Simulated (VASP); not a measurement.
# Harmonic vibrations of a molecule: molecules with nitrogen

PBE, harmonic vibrations, VASP 6.6.1. k mesh: 1 × 1 × 1; ENCUT (eV): 400.

| System | SMILES | Zero-point energy (eV) | Vibrational entropy at 298 K (meV/K) |
|---|---|---|---|
| MgNH₃ | [NH2][MgH] | 0.754 | 0.241 |
| ZnNH₃ | [NH2][ZnH] | 0.820 | 0.133 |
| GaNH₆ | [NH3+][GaH3-] | 1.550 | 0.392 |
| InNH₄ | [NH2][InH2] | 0.952 | 0.348 |
| BNH₄ | BN | 1.272 | 0.049 |
| BN₂H₅ | NBN | 1.759 | 0.224 |
| C₂NH₅ | C=NC | 1.795 | 0.153 |
| C₂NH₅ | CC=N | 1.807 | 0.171 |
| CNH₅ | CN | 1.693 | 0.087 |

## Input for InNH₄

INCAR.step1:
```
PREC = Accurate ; ENCUT = 400
EDIFF = 1E-8 ; ISMEAR = 0
SIGMA = 0.01 ; ISYM = 0
LREAL = F ; LASPH = T
NELM = 100 ; ALGO = Normal
LWAVE = F ; LCHARG = F
IBRION = 2 ; NSW = 60
ISIF = 2 ; EDIFFG = -0.002
POTIM = 0.5
```

INCAR.step2, as INCAR.step1 but for:
```
- IBRION = 2
- NSW = 60
- ISIF = 2
- EDIFFG = -0.002
- POTIM = 0.5
+ IBRION = 5
+ NFREE = 2
+ POTIM = 0.015
+ NSW = 1
```

KPOINTS:
```
k-points
0
Gamma
  1 1 1
```

POSCAR.step1:
```
InH4N
1.0
   11.0000000000      0.0000000000      0.0000000000
    0.0000000000     13.0000000000      0.0000000000
    0.0000000000      0.0000000000     12.0000000000
N In H
1 1 4
Direct
    0.4780227300      0.4164615400      0.5124916700
    0.4950681800      0.5700307700      0.5054166700
    0.4320409100      0.3785846200      0.5722250000
    0.5147590900      0.3674769200      0.4570000000
    0.5784500000      0.6150000000      0.3952166700
    0.4239136400      0.6357538500      0.6104500000
```

Commands (each step's output is kept before the next begins):
```
cat potpaw_PBE.64/N/POTCAR potpaw_PBE.64/In_d/POTCAR potpaw_PBE.64/H/POTCAR > POTCAR
cp INCAR.step1 INCAR
cp POSCAR.step1 POSCAR
mpirun -np 4 vasp_gam > vasp.out
cp CONTCAR POSCAR
cp INCAR.step2 INCAR
mpirun -np 4 vasp_gam > vasp.out
```

Time and hardware: 9 timed runs behind this (inputs of 5 to 8 atoms) took 12 to 32 min of wall time each (median 20 min), on 4 to 8 MPI ranks of various AMD EPYC and Intel Xeon processors. The hosts were shared with other jobs.
